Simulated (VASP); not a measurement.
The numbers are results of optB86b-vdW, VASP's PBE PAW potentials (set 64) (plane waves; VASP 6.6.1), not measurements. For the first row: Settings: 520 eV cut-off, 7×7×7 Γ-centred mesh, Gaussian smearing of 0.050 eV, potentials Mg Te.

```
system              energy (eV/atom)
------------------  ----------------
MgTe (zinc blende)           -1.5853
Mg (hcp)                     -0.0844
Te (trig)                    -1.3277
```

The references are the elements' solids at the same level; no temperature or zero-point terms are added.  Spin-orbit coupling is left out.

Task: What is the formation energy per atom of zinc-blende MgTe?

Result: The references average (1×(-0.0844) + 1×(-1.3277))/2 = -0.7061 eV, so the formation energy is -1.5853 − (-0.7061) = -0.879 eV/atom.
